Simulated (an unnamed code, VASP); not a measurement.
# Cross-check of WS2 between VASP and the unnamed code, part 2 of 2

One calculation is typed for both programs; each brings its own data sets. How far apart do they land? The cell is taken from a series of runs on this material, whose earlier steps may have relaxed, scaled, displaced or heated it; both programs get it as it stands.

VASP 6.6.1 and the unnamed code.

So far: Starting point; VASP: zone-centre phonons, PBEsol, pair 1.

## 3. The unnamed code: zone-centre phonons, PBEsol, pair 1

Level of this step: the unnamed code beside VASP: Kohn-Sham DFT, plane waves, PBEsol (unnamed code).

The unnamed code runs on its PAW soft_1 files.

The same cell, functional, mesh and smearing now go to the unnamed code, which takes its cutoff from its data sets.

The input, input.yaml:

```yaml
crystal:
  lattice:
    - [3.144341319, 0.0, 0.0]
    - [-1.5721706595, 2.7775410497, 0.0]
    - [0.0, 0.0, 29.504]
  atoms:
    - { symbol: W, position: [0.0, 0.0, 0.3389370933] }
    - { symbol: S, position: [0.3307987812, 0.6615975624, 0.3922363594] }
    - { symbol: S, position: [0.6692012188, 0.3384024376, 0.2856378272] }
  periodic: [true, true, false]
kpoints:
  mp_grid: { grid: [15, 15, 1] }
hamiltonian:
  xc: pbesol
  pseudopotentials: { kind: paw, paw: { folder: soft_1 }, xc_functional: pbe }
scf:
  occupations: { method: methfessel_paxton, width: 0.2 }
output:
  eigenvalues: true
phonons:
  method: dfpt
```

The run is started by

```console
$ dft run input.yaml --threads 4 --pin off --max-ram 16384MiB --backend cpu --events-out ev --progress --plain --runs-dir out
```

Numbers of over 12 decimals in the logs are rounded to 6 here.

Output:

```text
Warning: crystal.symmetry: narrowed to the stabiliser of the run's FFT grids — unitary ops 4 → 2. A phonons.method: dfpt run fills in the rows of the dynamical matrix that it does not solve by its symmetry operations, which is exact only for operations that map its FFT grids onto themselves: filled in by any other, the frequencies could depend on the order in which like atoms are typed, or, by more than the grids' own error, on where the crystal sits among the grids' points. Excluded: 2 operations. The run can therefore solve more perturbations, solve them on more k-points, or both, and cost more. [rest of the remark cut]
Engine: dft, aarch64-unknown-linux-gnu
Pseudopotentials: kind: paw
Pseudopotential: W, paw, valence charge 14, recommended cutoff 420 eV (normal), soft_1/W.paw
Pseudopotential: S, paw, valence charge 6, recommended cutoff 420 eV (normal), soft_1/S.paw
Functional definition: PBEsol
  exchange = pbesol_x
  correlation = pbesol_c
Crystal: 3 atoms, lattice volume = 257.674 Å³
Basis set: ecut = 420 eV, 5051 PW (Γ), exchange–correlation on 48×48×400 points (8 copies of the dense FFT grid, shifted against one another)
Bands: 17, of which v1, the nominal top of the filled ones, is band 13 counted from 1 (12 counted from 0)
Symmetry: 4 space group operations
k-points: 64 of 225 (irreducible under 2 space group operations, time reversal used)
Non-local potential: W, projectors of the file, l = 0: 3, l = 1: 2, l = 2: 2, l = 3: 1
Non-local potential: S, projectors of the file, l = 0: 2, l = 1: 2, l = 2: 1
PAW form: soft (Blöchl's): semilocal exchange-correlation on the pseudo side does not see the compensation charge
PAW frozen core: W, regenerated for the run's functional, and the local potential with it (the file was generated under x = pbe(κ = 0.804, μ = 0.219515), c = pbe(β = 0.066725))
PAW frozen core: S, regenerated for the run's functional, and the local potential with it (the file was generated under x = pbe(κ = 0.804, μ = 0.219515), c = pbe(β = 0.066725))
PAW one-centre angular grid: W, 590 points (default); XC on 64 Gauss nodes
PAW one-centre angular grid: S, 110 points (default); XC on 64 Gauss nodes
Initial density: superposition of atomic densities (neutral atoms: chi_scale 0, normalization atom)
Initial wavefunctions: pseudopotential atomic-orbital guess
Functional: x = pbesol(κ = 0.804, μ = 0.123457), c = pbesol(β = 0.046)
SCF iter   1: F=—  HF=-12029.572371 eV  |F-HF|=—  |Δ(HF+E_count)|=         —  Δρ=2.05e-2  dr2=1.26e0  ethr=3.10e-3  ⟨swp⟩=16.2  Hψ=11883  notcnv=0
preconditioner: auto → LDOS  [metal: Δε(μ)=0.059 eV  Ē_g=8.876 eV  σ=0.200 eV  W_gap=0.24  n_scr=16 (ndim 8)  ℏωp=9.8 eV  f_vac=0.756  D(μ)=1.16/eV (n_scr^D=8)  β→1.0]
SCF iter   2: F=—  HF=-12029.321573 eV  |F-HF|=—  |Δ(HF+E_count)|=   2.51e-1  S|Δr|=    0.00e0  Δρ=1.06e-2  dr2=5.85e-1  ethr=3.10e-3  ⟨swp⟩=4.9  Hψ=3929  notcnv=0
SCF iter   3: F=—  HF=-12029.147994 eV  |F-HF|=—  |Δ(HF+E_count)|=   1.74e-1  S|Δr|=    0.00e0  Δρ=2.43e-3  dr2=1.83e-2  ethr=2.25e-3  ⟨swp⟩=3.2  Hψ=2660  notcnv=0
SCF iter   4: F=—  HF=-12029.147077 eV  |F-HF|=—  |Δ(HF+E_count)|=   9.17e-4  S|Δr|=    0.00e0  Δρ=8.55e-4  dr2=1.95e-3  ethr=7.05e-5  ⟨swp⟩=3.3  Hψ=2605  notcnv=0
SCF iter   5: F=—  HF=-12029.146499 eV  |F-HF|=—  |Δ(HF+E_count)|=   5.78e-4  S|Δr|=    0.00e0  Δρ=1.81e-4  dr2=3.28e-5  ethr=7.50e-6  ⟨swp⟩=3.4  Hψ=2509  notcnv=0
SCF iter   6: F=—  HF=-12029.146533 eV  |F-HF|=—  |Δ(HF+E_count)|=   3.44e-5  S|Δr|=    0.00e0  Δρ=3.47e-5  dr2=5.64e-6  ethr=1.26e-7  ⟨swp⟩=3.6  Hψ=2716  notcnv=0
SCF iter   7: F=—  HF=-12029.146535 eV  |F-HF|=—  |Δ(HF+E_count)|=   1.41e-6  S|Δr|=    0.00e0  Δρ=8.61e-6  dr2=1.48e-7  ethr=2.17e-8  ⟨swp⟩=3.6  Hψ=2187  notcnv=0
SCF iter   8: F=—  HF=-12029.146416 eV  |F-HF|=—  |Δ(HF+E_count)|=   1.19e-4  S|Δr|=    0.00e0  Δρ=2.35e-6  dr2=7.82e-9  ethr=5.70e-10  ⟨swp⟩=3.8  Hψ=2877  notcnv=0
SCF iter   9: F=—  HF=-12029.146416 eV  |F-HF|=—  |Δ(HF+E_count)|=   2.77e-8  S|Δr|=    0.00e0  Δρ=6.10e-7  dr2=7.63e-10  ethr=3.01e-11  ⟨swp⟩=3.5  Hψ=2549  notcnv=0
SCF iter  10: F=—  HF=-12029.146416 eV  |F-HF|=—  |Δ(HF+E_count)|=   1.05e-9  S|Δr|=    0.00e0  Δρ=1.77e-7  dr2=5.99e-11  ethr=2.94e-12  ⟨swp⟩=3.9  Hψ=2693  notcnv=0
SCF iter  11: F=-12029.146416 eV  HF=-12029.146416 eV  |F-HF|=3.64e-12  |Δ(HF+E_count)|=  2.18e-10  S|Δr|=    0.00e0  Δρ=1.36e-8  dr2=6.20e-13  ethr=1.00e-12  ⟨swp⟩=16.1  Hψ=10142  notcnv=0
SCF 1 converged in 11 iterations: F = -12029.146416 eV  dr2 = 6.20e-13
  greatest PAW one-centre occupation: 0.999 electrons in one spin orbital (limit 2), on the W atom at site 0 (counted from 0), in its partial waves of l = 0
DFPT response loops at Γ: preconditioner auto → none (partly filled bands, converged f_vac=0.762); β = 0.50; Broyden in place of MSR1
SCF converged after 11 iterations
Stability not checked: this state was not tested for a lower state beside it, because cold or Methfessel-Paxton smearing, or corrected tetrahedra, fill the levels in a way that the test cannot read (fill_not_monotonic; see scf.lower_state_search)
Free energy (F): -12029.146416 eV
Harris-Foulkes:  -12029.146416 eV  (|F-HF|=3.64e-12)
Internal energy: -12029.146494 eV  (E = F + TS)
E sigma→0 (E₀):  -12029.146435 eV
Entropy (-TS):   0.000078 eV (0.026 meV/atom)
Fermi energy:    -4.872109 eV
Step filling:    the computed levels leave a gap of 0.0039 eV = 0.0 smearing widths at the electron count; against every level under it full and every level over it empty, smearing changes F+E_penalty+E_count by -0.135 meV and its σ→0 estimate by -0.155 meV
--- Per-component energies (eV) ---
  E_band       = -623.907653
  E_kinetic    = 633.764543
  E_local      = -43137.134590  (includes V_loc(G=0)·N_el)
  E_nonlocal   = 46.928936
  E_hartree    = 21206.152017
  E_xc         = -441.889058
  E_vxc        = -396.238272  (∫ρ·V_xc dr)
  E_paw        = -9635.684788  (= ΣΔE_a)
  E_vpaw       = -183.532542  (= ΣTr[D̂ρ^β])
  E_aug_tail   = 0.000156  (compensation charges beyond the density's cutoff)
  E_ewald      = 19298.370534
  E_core_change = 0.345757  (= ΣΔE_core)
  E_smearing   = 0.000078  (= −TS)
  E_closure    = 0.000000  (closes the sum)
  Σ components = -12029.146416   (vs F -12029.146416, Δ=0.00e0)
--- Band table (eV; the first three rows and the last of 64) ---
  k-point 0: bands = [... 9 lower, -8.1978, -5.8919, -5.8289, -5.6238, -5.4465, -5.2823, -1.4335, -1.3754]
  k-point 1: bands = [... 9 lower, -7.9596, -6.5311, -6.0629, -5.9145, -5.0467, -4.8434, -1.6978, -1.4093]
  k-point 2: bands = [... 9 lower, -7.8352, -7.4162, -6.5548, -6.0318, -4.7000, -4.3544, -2.1335, -1.4576]
  k-point 63: bands = [... 9 lower, -9.5250, -9.1890, -8.0881, -5.2524, -4.6311, -2.5429, -2.4484, -0.2436]
--- Phonons (Γ-DFPT): 9 representative perturbations + reference, on 64 of 225 k-points (Σ response iterations 43) ---
  ASR residual: 5.103e-5 → 0.000e0 eV/Å²; symmetrization residual: 1.306e-5 eV/Å²
  The last average, over the group as it would stand without the narrowing to the FFT grids, took up to 3.621e-6 eV/Å² of the zone centre's force constants
  ASR residual per site (eV/Å²): 5.10e-5 1.10e-5 1.26e-5
  Γ frequencies (cm⁻¹): 0.00 0.00 0.00 217.54 234.65 272.88 273.67 369.59 384.37
  non-analytic LO–TO correction: not included (Born effective charges unavailable; polar crystals: no LO–TO splitting at Γ)
```

Elapsed: 82 s, on 4 threads of Arm Neoverse V1, shared host; peak memory 1.3 GiB.

## 4. Comparison

Known differences besides the potentials themselves: the unnamed code cuts the interaction across the vacuum, VASP repeats the sheet without a dipole correction; the data sets hold 26 valence electrons in the unnamed code (on its PAW soft_1 files) and 18 in VASP; the cutoff is 420 eV in the unnamed code and 600 eV in VASP; the unnamed code makes its cores anew for this functional, VASP keeps those of its PBE data sets. Total energies have different zeros and are not compared.

Both answers:

```
             quantity  unnamed  VASP  difference
optical mode 1 (cm⁻¹)   217.5  232.7     -6.53 %
optical mode 2 (cm⁻¹)   234.7  239.0     -1.80 %
optical mode 3 (cm⁻¹)   272.9  273.8     -0.33 %
optical mode 4 (cm⁻¹)   273.7  275.9     -0.82 %
optical mode 5 (cm⁻¹)   369.6  373.7     -1.10 %
optical mode 6 (cm⁻¹)   384.4  386.3     -0.51 %
```

Modes are paired by rising frequency, not by their patterns, so a pair may set unlike modes beside each other; they are those without the splitting of longitudinal modes. Where the cell holds vacuum, a pressure given here is an average over it and none of the material.

## 5. Other set-ups

Further runs change the set-up of one program: the unnamed code's method, potentials or start, or VASP's data sets, cutoff or form of LDA. The table gives the unnamed code less VASP for each quantity, since a change that brings one quantity closer may part another.

```
                                                      run  optical mode 1 (%)  optical mode 2 (%)  optical mode 3 (%)  optical mode 4 (%)  optical mode 5 (%)  optical mode 6 (%)
                                                 as above                -6.5                -1.8               -0.33               -0.82                -1.1               -0.51
VASP with the data sets W_sv and S and a cutoff of 500 eV                -6.4                -1.7                0.37               -0.41               -0.14               -0.26
```

## 6. VASP: zone-centre phonons, PBEsol, pair 2

Second derivatives magnify differences that forces hide, and they need a tight electronic threshold.

The input, INCAR:

```
SYSTEM = WS2
PREC = Accurate
ENCUT = 600
EDIFF = 1E-08
NELM = 120
ISMEAR = 1
SIGMA = 0.2
LREAL = .FALSE.
ALGO = Normal
GGA = PS
NBANDS = 15
LASPH = .TRUE.
LORBIT = 11
LWAVE = .FALSE.
LCHARG = .FALSE.
ISIF = 2
IBRION = 8
GGA_COMPAT = .FALSE.
NELMDL = -8
KPAR = 2
```

The input, POSCAR:

```
WS2
1.0
    3.2386715586      0.0000000000      0.0000000000
   -1.6193357793      2.7230794605      0.0000000000
    0.0000000000      0.0000000000     29.5040000000
W S
1 2
Direct
    0.0000000000      0.0000000000      0.3389370933
    0.3370135066      0.6740270131      0.3919377307
    0.6629864934      0.3259729869      0.2859364559
```

The input, KPOINTS:

```
Automatic mesh
0
Gamma
15 15 1
0 0 0
```

PAW data sets: W and S (PBE family, release 64).

The run is started by

```console
$ mpirun -np 2 vasp_std
```

Output:

```text
[banner, memory and clock lines left out]
running    2 mpi-ranks, on    1 nodes
[...]
[... a notice as in an earlier step ...]

 LDA part: xc-table for (Slater+PW92), standard interpolation
 POSCAR, INCAR and KPOINTS ok, starting setup
[...]
entering main loop
       N       E                     dE             d eps       ncg     rms          rms(c)
DAV:   1     0.144907976061E+03    0.14491E+03   -0.60491E+03  1920   0.941E+02
DAV:   2    -0.617653805271E+01   -0.15108E+03   -0.14123E+03  3344   0.167E+02
DAV:   3    -0.254179904950E+02   -0.19241E+02   -0.19026E+02  2691   0.742E+01
DAV:   4    -0.258454079654E+02   -0.42742E+00   -0.42359E+00  2666   0.137E+01
[...]
DAV:  29    -0.243684880553E+02   -0.21992E-07    0.72785E-10  1863   0.526E-05    0.405E-05
DAV:  30    -0.243684880736E+02   -0.18276E-07    0.72651E-10  1660   0.504E-05    0.270E-05
DAV:  31    -0.243684880780E+02   -0.44274E-08    0.80972E-10  1709   0.298E-05
   1 F= -.24368488E+02 E0= -.24368676E+02  d E =0.562865E-03
[...]
RMM:  15    -0.930136864594E-01   -0.21214E-07   -0.47744E-09  3620   0.138E-05    0.505E-06
RMM:  16    -0.930137109254E-01   -0.24466E-07   -0.19746E-09  3612   0.109E-05    0.136E-06
RMM:  17    -0.930137157017E-01   -0.47763E-08    0.19357E-08  3373   0.829E-06    0.156E-06
 first order change of Fermi-energy  -0.21841E-01
 force on displaced ion       2 direction 2 :  -0.000  -6.989  -0.200
 Linear response progress:
  Degree of freedom:   6/  6
       N       E                     dE             d eps       ncg     rms          rms(c)
RMM:   1    -0.160004195714E+00   -0.16000E+00    0.19929E-02  4619   0.217E+00
RMM:   2    -0.156861102269E+00    0.31431E-02   -0.35033E-03  3121   0.442E-01    0.347E-01
RMM:   3    -0.156856446646E+00    0.46556E-05   -0.43900E-04  3252   0.126E-01    0.245E-01
RMM:   4    -0.157099561738E+00   -0.24312E-03   -0.36884E-04  3210   0.911E-02    0.616E-02
[...]
RMM:  16    -0.157012730871E+00    0.11003E-07    0.12407E-07  3745   0.231E-05    0.326E-06
RMM:  17    -0.157012712556E+00    0.18315E-07    0.23080E-08  3613   0.138E-05    0.132E-06
RMM:  18    -0.157012706637E+00    0.59194E-08   -0.31293E-09  3392   0.987E-06    0.109E-06
 first order change of Fermi-energy  -0.43655E+00
 force on displaced ion       2 direction 3 :   0.000  -0.231 -14.685
 Linear response finished
```

From OUTCAR (step 6):

```text
  Total       -1.7506727     -0.0087856     -0.0735422      0.0000000     -0.0061407      0.0000000
  in kB      -10.7797184     -0.0540973     -0.4528341      0.0000000     -0.0378113      0.0000000
  external PRESSURE =      -3.7622166 kB  Pullay stress =       0.0000000 kB

 POSITION                                       TOTAL-FORCE (eV/Angst)
 -----------------------------------------------------------------------------------
      0.00000      0.00000     10.00000         0.000000      0.000000      0.000000
      0.00000      1.83543     11.56373         0.000000     -0.001947     -0.020975
      1.61934      0.88765      8.43627         0.000000      0.001947      0.020975
 -----------------------------------------------------------------------------------
    total drift:                                0.000000     -0.000000      0.000004

[... 1 part as in an earlier step ...]

[... 1 further part left out ...]
```

## 7. The unnamed code: zone-centre phonons, PBEsol, pair 2

The same cell, functional, mesh and smearing now go to the unnamed code, which takes its cutoff from its data sets.

The cell is taken from a series of runs on this material, whose earlier steps may have relaxed, scaled, displaced or heated it; both programs get it as it stands.

input.yaml, the sections that differ from step 3:

```yaml
crystal:
  lattice:
    - [3.2386715586, 0.0, 0.0]
    - [-1.6193357793, 2.7230794605, 0.0]
    - [0.0, 0.0, 29.504]
  atoms:
    - { symbol: W, position: [0.0, 0.0, 0.3389370933] }
    - { symbol: S, position: [0.3370135066, 0.6740270131, 0.3919377307] }
    - { symbol: S, position: [0.6629864934, 0.3259729869, 0.2859364559] }
  periodic: [true, true, false]
# kpoints, hamiltonian, scf, output, phonons: as in step 3
```

The run is started by

```console
$ dft run input.yaml --threads 4 --pin off --max-ram 16384MiB --backend cpu --events-out ev --progress --plain --runs-dir out
```

Output:

```text
[...]
Crystal: 3 atoms, lattice volume = 260.200 Å³
Basis set: ecut = 420 eV, 5131 PW (Γ), exchange–correlation on 48×48×400 points (8 copies of the dense FFT grid, shifted against one another)
Bands: 17, of which v1, the nominal top of the filled ones, is band 13 counted from 1 (12 counted from 0)
Symmetry: 4 space group operations
[...]
k-point 2: bands = [... 9 lower, -7.6570, -7.2879, -6.8942, -5.8209, -4.7299, -4.6081, -2.0784, -1.5368]
  k-point 63: bands = [... 9 lower, -9.5203, -9.2214, -8.0422, -5.1895, -4.5388, -3.0607, -2.3208, -0.3342]
[...]
ASR residual: 9.534e-5 → 0.000e0 eV/Å²; symmetrization residual: 1.383e-5 eV/Å²
[...]
ASR residual per site (eV/Å²): 9.53e-5 1.85e-5 2.08e-5
  Γ frequencies (cm⁻¹): 0.00 0.00 0.00 215.59 236.66 271.52 274.84 369.48 382.29
[...]
[key lines of the parts left out:]
SCF converged after 10 iterations
Free energy (F): -12029.133563 eV
Fermi energy:    -4.877620 eV
```

Elapsed: 85 s, on 4 threads of Arm Neoverse V1, shared host; peak memory 1.3 GiB.

## 8. Comparison

What differs besides the data sets and the points named for the pairs above, as far as they apply: the data sets hold 26 valence electrons in the unnamed code (on its PAW soft_1 files) and 18 in VASP. Total energies have different zeros and are not compared.

The two programs side by side:

```
             quantity  unnamed  VASP  difference
optical mode 1 (cm⁻¹)   215.6  217.4     -0.82 %
optical mode 2 (cm⁻¹)   236.7  237.8     -0.46 %
optical mode 3 (cm⁻¹)   271.5  273.4     -0.68 %
optical mode 4 (cm⁻¹)   274.8  276.5     -0.61 %
optical mode 5 (cm⁻¹)   369.5  373.8     -1.15 %
optical mode 6 (cm⁻¹)   382.3  384.3     -0.52 %
```

Modes are paired by rising frequency, not by their patterns, so a pair may set unlike modes beside each other; they are those without the splitting of longitudinal modes. Where the cell holds vacuum, a pressure given here is an average over it and none of the material.

## 9. Results

| Quantity | Value |
| --- | --- |
| r.m.s. difference of the optical zone-centre modes, each program's sorted by frequency (zone-centre phonons, PBEsol, pair 1) | 6.8 cm⁻¹ |
| difference in optical mode 1 (zone-centre phonons, PBEsol, pair 1) | -6.5 % |
| r.m.s. difference of the optical zone-centre modes, each program's sorted by frequency (zone-centre phonons, PBEsol, pair 2) | 2.4 cm⁻¹ |
| difference in optical mode 5 (zone-centre phonons, PBEsol, pair 2) | -1.1 % |

What this shows: The r.m.s. difference of the optical zone-centre modes, each program's sorted by frequency is 6.8 cm⁻¹ (zone-centre phonons, PBEsol, pair 1). The data sets hold unlike numbers of valence electrons (26 in the unnamed code and 18 in VASP), so part of the differences may come from the potentials. Among the rows given in per cent, the largest difference of the zone-centre phonons, PBEsol, pair 1 pair is in optical mode 1, -6.5 %. Zone-centre phonons, PBEsol, pair 1, VASP with the data sets W_sv and S and a cutoff of 500 eV: the difference in optical mode 3 goes from -0.33 to 0.37 %; the difference in optical mode 4 goes from -0.82 to -0.41 %; the difference in optical mode 5 goes from -1.1 to -0.14 %; the difference in optical mode 6 goes from -0.51 to -0.26 %. Among the rows given in per cent, the largest difference of the zone-centre phonons, PBEsol, pair 2 pair is in optical mode 5, -1.1 %. Such differences can come from data sets, numerical settings and the points named under the comparisons, not from the functional's error against experiment.

[Lines on the potential files, build, host, timing and source positions are cut from VASP's logs without a mark.]

[Logs are printed without paths, hosts, clocks, repeated set-up lines and the standing remarks that a program may print on its own settings, such as how far it seeks lower states.]

[Hosts, paths, dates, database ids (printed as entryN), source tags and the programs' standing remarks are cut or masked in the printed files.]

[VASP runs that did not converge can be left out without a line of their own.]
